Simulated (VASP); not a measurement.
# LuSi2Ru2 (I4/mmm) in VASP: single point with r2SCAN

Aim: the single point of LuSi2Ru2 with r2SCAN.

All numbers are computed with VASP 6.6.1; they aren't measurements. Logs are shortened: lines on timing, memory, paths and dates and some standing lists are left out, and cuts for length are marked.

**1. The cell of the first run**

Symmetry: I4/mmm, No. 139, tetragonal system. The conventional cell has a = 4.126 Å, b = 4.126 Å, c = 9.588 Å, α = 90.00°, β = 90.00°, γ = 90.00°. Ru (site symmetry -4m2) has 4 Si at 2.39 Å and 4 Ru at 2.92 Å and 4 Lu at 3.16 Å within 3.2 Å. Within 4.2 Å of Lu (site symmetry 4/mmm) lie 10 Si at 3.15 to 3.60 Å and 8 Ru at 3.16 Å and 4 Lu at 4.13 Å. Within 3.2 Å of Si (site symmetry 4mm) lie 4 Ru at 2.39 Å and 1 Si at 2.40 Å and 4 Lu at 3.15 Å.

**2. Single point, r2SCAN**

POSCAR

```
LuSi2Ru2
1.0
    0.0000000000      4.1258930000      0.0000000000
    4.1258930000      0.0000000000      0.0000000000
    2.0629470000      2.0629470000     -4.7938960000
Ru Lu Si
2 1 2
Direct
    0.7500000000      0.2500000000      0.5000000000
    0.2500000000      0.7500000000      0.5000000000
    0.0000000000      0.0000000000      0.0000000000
    0.3750000000      0.3750000000      0.2500000000
    0.6250000000      0.6250000000      0.7500000000
```

INCAR.step1

```
SYSTEM = LuSi2Ru2
  PREC = Accurate
  ENCUT = 520
  ISMEAR = 0
  SIGMA = 0.0106
  LREAL = .FALSE.
  LASPH = .TRUE.
  NELM = 80
  NBANDS = 38
  GGA = PE
  ALGO = Normal
  EDIFF = 1E-4
  LWAVE = .TRUE.
  LCHARG = .FALSE.
```

INCAR.step2

```
SYSTEM = LuSi2Ru2
  PREC = Accurate
  ENCUT = 520
  EDIFF = 1E-6
  ISMEAR = 0
  SIGMA = 0.0106
  LREAL = .FALSE.
  LASPH = .TRUE.
  NELM = 80
  ALGO = Normal
  ISIF = 2
  LWAVE = .FALSE.
  LCHARG = .TRUE.
  METAGGA = R2SCAN
  LMIXTAU = .TRUE.
  LELF = .TRUE.
  LVHAR = .TRUE.
  NBANDS = 38
  ISTART = 1
```

KPOINTS

```
Automatic mesh
0
G
  7 7 7
  0 0 0
```

Potentials or basis: VASP PAW PBE potentials, release 64 (Ru_pv, Lu, Si).

On the command line:

```console
$ cat potpaw_PBE.64/Ru_pv/POTCAR potpaw_PBE.64/Lu/POTCAR potpaw_PBE.64/Si/POTCAR > POTCAR
$ cp INCAR.step1 INCAR
$ mpirun -np 1 vasp_std > vasp.out
$ cp INCAR.step2 INCAR
$ mpirun -np 1 vasp_std > vasp.out
```

OUTCAR:

```text
SYSTEM = LuSi2Ru2
   PREC = Accurate
   ENCUT = 520
   EDIFF = 1E-6
   ISMEAR = 0
   LREAL = .FALSE.
   LASPH = .TRUE.
   NELM = 80
   ISIF = 2
   METAGGA = R2SCAN
   ISTART = 1

 ion  position               nearest neighbor table
   1  0.750  0.250  0.500-   4 2.39   5 2.39   5 2.39   4 2.39   2 2.92   2 2.92   2 2.92   2 2.92
                             3 3.16   3 3.16   3 3.16   3 3.16
   2  0.250  0.750  0.500-   4 2.39   5 2.39   5 2.39   4 2.39   1 2.92   1 2.92   1 2.92   1 2.92
                             3 3.16   3 3.16   3 3.16   3 3.16
   3  0.000  0.000  0.000-   5 3.15   4 3.15   5 3.15   4 3.15   4 3.15   5 3.15   5 3.15   4 3.15
                             1 3.16   2 3.16   2 3.16   1 3.16   2 3.16   1 3.16   2 3.16   1 3.16
   4  0.375  0.375  0.250-   2 2.39   1 2.39   1 2.39   2 2.39   5 2.40   3 3.15   3 3.15   3 3.15
                             3 3.15
   5  0.625  0.625  0.750-   2 2.39   1 2.39   1 2.39   2 2.39   4 2.40   3 3.15   3 3.15   3 3.15
                             3 3.15

  LATTYP: Found a body centered tetragonal cell.
 ALAT       =     4.1258930000
 C/A-ratio  =     2.3238101424

  Lattice vectors:

 A1 = (  -2.0629470000,   2.0629460000,   4.7938960000)
 A2 = (   2.0629460000,  -2.0629470000,   4.7938960000)
 A3 = (   2.0629470000,   2.0629470000,  -4.7938960000)

Analysis of symmetry for initial positions (statically):
=====================================================================
 Subroutine PRICEL returns:
 Original cell was already a primitive cell.

 Routine SETGRP: Setting up the symmetry group for a
 body centered tetragonal supercell.

 Subroutine GETGRP returns: Found 16 space group operations
 (whereof 16 operations were pure point group operations)
 out of a pool of 16 trial point group operations.

The static configuration has the point symmetry D_4h.

Analysis of symmetry for dynamics (positions and initial velocities):
=====================================================================
 Subroutine PRICEL returns:
 Original cell was already a primitive cell.

 Routine SETGRP: Setting up the symmetry group for a
 body centered tetragonal supercell.

 Subroutine GETGRP returns: Found 16 space group operations
 (whereof 16 operations were pure point group operations)
 out of a pool of 16 trial point group operations.

The dynamic configuration has the point symmetry D_4h.

 Subroutine INISYM returns: Found 16 space group operations
 (whereof 16 operations are pure point group operations),
 and found     1 'primitive' translations

----------------------------------------------------------------------------------------

                                     Primitive cell

  volume of cell :      81.6065

  direct lattice vectors                    reciprocal lattice vectors
     0.000000000  4.125893000  0.000000000     0.000000000  0.242371773  0.104299326
     4.125893000  0.000000000  0.000000000     0.242371773  0.000000000  0.104299326
     2.062947000  2.062947000 -4.793896000     0.000000000  0.000000000 -0.208598601

  length of vectors
     4.125893000  4.125893000  5.611857046     0.263860618  0.263860618  0.208598601

  position of ions in fractional coordinates (direct lattice)
     0.750000000  0.250000000  0.500000000
     0.250000000  0.750000000  0.500000000
     0.000000000  0.000000000  0.000000000
     0.375000000  0.375000000  0.250000000
     0.625000000  0.625000000  0.750000000

  ion indices of the primitive-cell ions
   primitive index   ion index
                 1           1
                 2           2
                 3           3
                 4           4
                 5           5

----------------------------------------------------------------------------------------

 KPOINTS: Automatic mesh

Automatic generation of k-mesh.
 Grid dimensions read from file:
 generate k-points for:    7    7    7

 Generating k-lattice:

  Cartesian coordinates                     Fractional coordinates (reciprocal lattice)
     0.000000000  0.034624539  0.014899904     0.142857143  0.000000000  0.000000000
     0.034624539  0.000000000  0.014899904     0.000000000  0.142857143  0.000000000
     0.000000000  0.000000000 -0.029799800     0.000000000  0.000000000  0.142857143

  Length of vectors
     0.037694374  0.037694374  0.029799800

  Shift w.r.t. Gamma in fractional coordinates (k-lattice)
     0.000000000  0.000000000  0.000000000

 Subroutine IBZKPT returns following result:
 ===========================================

 Found     40 irreducible k-points:

 Following reciprocal coordinates:
            Coordinates               Weight
  0.000000  0.000000  0.000000      1.000000
  0.142857  0.000000 -0.000000      8.000000
  0.285714  0.000000 -0.000000      8.000000
  0.428571  0.000000 -0.000000      8.000000
  0.142857  0.142857 -0.000000      8.000000
  0.285714  0.142857  0.000000     16.000000
[... 16 lines left out ...]
  0.285714  0.285714  0.142857      8.000000
  0.428571  0.285714  0.142857     16.000000
 [... further k-points ...]
   k-points           NKPTS =     40   k-points in BZ     NKDIM =     40   number of bands    NBANDS=     38
   number of dos      NEDOS =    301   number of ions     NIONS =      5
   total plane-waves  NPLWV =  43008
   dimension x,y,z NGX =    32 NGY =   32 NGZ =   42
   dimension x,y,z NGXF=    64 NGYF=   64 NGZF=   84
   ions per type =               2   1   2
   NGX,Y,Z   is equivalent  to a cutoff of  12.89, 12.89, 12.44 a.u.
   NGXF,Y,Z  is equivalent  to a cutoff of  25.79, 25.79, 24.88 a.u.
 SYSTEM =  LuSi2Ru2
   PREC   = accura    normal or accurate (medium, high low for compatibility)
   ISTART =      1    job   : 0-new  1-cont  2-samecut
   ICHARG =      0    charge: 1-file 2-atom 10-const
   ISPIN  =      1    spin polarized calculation?
   LNONCOLLINEAR =      F non collinear calculations
   LSORBIT =      F    spin-orbit coupling
   LASPH  =      T    aspherical Exc in radial PAW
   ENCUT  =  520.0 eV  38.22 Ry    6.18 a.u.   7.67  7.67 10.43*2*pi/ulx,y,z
   NELM   =     80;   NELMIN=  2; NELMDL=  0     # of ELM steps
   EDIFF  = 0.1E-05   stopping-criterion for ELM
   LREAL  =      F    real-space projection
   EDIFFG = 0.1E-04   stopping-criterion for IOM
   NSW    =      0    number of steps for IOM
   IBRION =     -1    ionic relax: 0-MD 1-quasi-New 2-CG
   NFREE  =      0    steps in history (QN), initial steepest desc. (CG)
   ISIF   =      2    stress and relaxation
   ISYM   =      2    0-nonsym 1-usesym 2-fastsym
   POTIM  = 0.5000    time-step for ionic-motion
   TEBEG  =    0.0;   TEEND  =   0.0 temperature during run
   PSTRESS=    0.0 pullay stress
   NELECT =      61.0000    total number of electrons
   NUPDOWN=      -1.0000    fix difference up-down
   EMIN   =  10.00;   EMAX   =-10.00  energy-range for DOS
   EFERMI =   0.00;   METHOD = LEGACY
   ISMEAR =     0;   SIGMA  =   0.01  broadening in eV -4-tet -1-fermi 0-gaus
   EFERMI_NEDOS =   21; number of points for ismear=-14 and -15
   IALGO  =     38    algorithm
   IMIX   =      4    mixing-type and parameters
     AMIX     =   0.40;   BMIX     =  1.00
     AMIX_MAG =   1.60;   BMIX_MAG =  1.00
  volume/ion in A,a.u.               =      16.32       110.14
  Fermi-wavevector in a.u.,A,eV,Ry     =   1.485742  2.807644 30.033880  2.207428
  Thomas-Fermi vector in A             =   2.599115
   LORBIT       =      0    0 simple, 1 ext, 2 COOP (PROOUT), +10 PAW based schemes
   METAGGA = R2SCAN    functional components
   LHFCALC =     F    Hartree Fock is set to
   AEXX    =    0.0000 exact exchange contribution
   IVDW    =     0    specifies the selected vdW correction
   LEPSILON=     F    determine dielectric tensor
   LRPA    =     F    only Hartree local field effects (RPA)
 non-spin polarized calculation
 Gauss-broadening in eV      SIGMA  =   0.01
  energy-cutoff  :      520.00
  volume of cell :       81.61
 maximum number of plane-waves:      2241
   NGX = 15   NGY = 15   NGZ = 21

 number of electron      60.9999992 magnetization

 Free energy of the ion-electron system (eV)
  ---------------------------------------------------
  ext. energy  EPLUGINS =         0.00000000
  ---------------------------------------------------
  free energy    TOTEN  =      -111.06150199 eV

  energy without entropy =     -111.06131985  energy(sigma->0) =     -111.06141092

 E-fermi :   8.0799     XC(G=0): -13.0555

 val. band max:        8.0757820892   @ k =  -0.1429   0.0000   0.2857
 cond. band min:       8.0894319218   @ k =  -0.2857  -0.4286   0.1429
 fundamental gap:      0.0136498326
 Fermi energy:         8.0799306897

 k-point     1 :       0.0000    0.0000    0.0000
  band No.  band energies     occupation
      1     -49.7997      2.00000
      2     -35.4908      2.00000
      3     -35.4908      2.00000
      4     -35.3008      2.00000
      5     -35.2362      2.00000
      6     -35.2352      2.00000
[... 30 lines left out ...]
     37      12.5976      0.00000
     38      12.8785      0.00000

 k-point     2 :       0.1429    0.0000   -0.0000
  band No.  band energies     occupation
      1     -49.7995      2.00000
      2     -35.4796      2.00000
      3     -35.4783      2.00000
      4     -35.2974      2.00000
      5     -35.2495      2.00000
      6     -35.2480      2.00000
[... 30 lines left out ...]
     37      13.1039      0.00000
     38      13.6220      0.00000

 k-point     3 :       0.2857    0.0000   -0.0000
  band No.  band energies     occupation
      1     -49.7992      2.00000
      2     -35.4475      2.00000
      3     -35.4432      2.00000
      4     -35.2883      2.00000
      5     -35.2879      2.00000
      6     -35.2839      2.00000
[... 30 lines left out ...]
     37      13.7137      0.00000
     38      14.2582      0.00000

 k-point     4 :       0.4286    0.0000   -0.0000
  band No.  band energies     occupation
      1     -49.7990      2.00000
      2     -35.3990      2.00000
      3     -35.3923      2.00000
      4     -35.3421      2.00000
      5     -35.3354      2.00000
      6     -35.2748      2.00000
[... 30 lines left out ...]
     37      13.3421      0.00000
     38      13.5256      0.00000
[... 703 lines left out ...]
      4     -35.2973      2.00000
      5     -35.2495      2.00000
      6     -35.2480      2.00000
[... 30 lines left out ...]
     37      13.4033      0.00000
     38      13.7733      0.00000

 k-point    23 :       0.2857    0.2857    0.1429
  band No.  band energies     occupation
      1     -49.7988      2.00000
      2     -35.5147      2.00000
      3     -35.4165      2.00000
      4     -35.3193      2.00000
      5     -35.2799      2.00000
      6     -35.2552      2.00000
[... 30 lines left out ...]
     37      13.0190      0.00000
     38      13.8269      0.00000

 k-point    24 :       0.4286    0.2857    0.1429
  band No.  band energies     occupation
      1     -49.7985      2.00000
      2     -35.5083      2.00000
      3     -35.4733      2.00000
      4     -35.2717      2.00000
      5     -35.2636      2.00000
      6     -35.2629      2.00000
[... 30 lines left out ...]
     37      13.1288      0.00000
     38      13.6449      0.00000

 [... further k-points ...]
[... 5 lines left out ...]
  --------------------------------------------------------------------------------------
  -------------------------------------------------------------------------------------
  Total       -1.4416267     -1.4416267     -1.9606622     -0.0000000      0.0000002      0.0000002
  in kB      -28.3034172    -28.3034172    -38.4936262     -0.0000000      0.0000040      0.0000040
  external PRESSURE =     -31.7001535 kB  Pullay stress =       0.0000000 kB

 VOLUME and BASIS-vectors are now :
 -----------------------------------------------------------------------------
  energy-cutoff  :      520.00
  volume of cell :       81.61
      direct lattice vectors                 reciprocal lattice vectors
     0.000000000  4.125893000  0.000000000     0.000000000  0.242371773  0.104299326
     4.125893000  0.000000000  0.000000000     0.242371773  0.000000000  0.104299326
     2.062947000  2.062947000 -4.793896000     0.000000000  0.000000000 -0.208598601

 POSITION                                       TOTAL-FORCE (eV/Angst)
 -----------------------------------------------------------------------------------
      2.06295      4.12589     -2.39695        -0.000000     -0.000000      0.000000
      4.12589      2.06295     -2.39695         0.000000      0.000000      0.000000
      0.00000      0.00000      0.00000         0.000000      0.000000      0.000000
      2.06295      2.06295     -1.19847         0.000000      0.000000     -0.935111
      4.12589      4.12589     -3.59542        -0.000000     -0.000000      0.935111
 -----------------------------------------------------------------------------------
    total drift:                                0.000000     -0.000000     -0.000000

  FREE ENERGIE OF THE ION-ELECTRON SYSTEM (eV)
  ---------------------------------------------------
  free  energy   TOTEN  =      -111.0615019871 eV

  energy  without entropy=     -111.0613198468  energy(sigma->0) =     -111.06141092
```

Wall time 4.1 min (1 thread of Intel Xeon Platinum 8488C (Sapphire Rapids), shared host); peak memory 0.3 GiB.

Results:

```
Free energy   : -111.0615 eV
Pressure      : -3.2 GPa
Largest force : 0.935 eV/Å
```

Forces on the atoms (eV/Å):
```
Ru   0.000  0.000  0.000
Ru   0.000  0.000  0.000
Lu   0.000  0.000  0.000
Si   0.000  0.000 -0.935
Si   0.000  0.000  0.935
```

Levels at points of the mesh, in eV from the Fermi level:
```
           k point  band 28  band 29  band 30  band 31  band 32  band 33
(0.00, 0.00, 0.00)    -0.79    -0.14    -0.14    -0.06     0.29     1.82
```

Caveat: the PAW data sets were made with another functional, which shifts forces and pressure a little; spin-orbit coupling is left out, which moves the levels of the heavy elements.
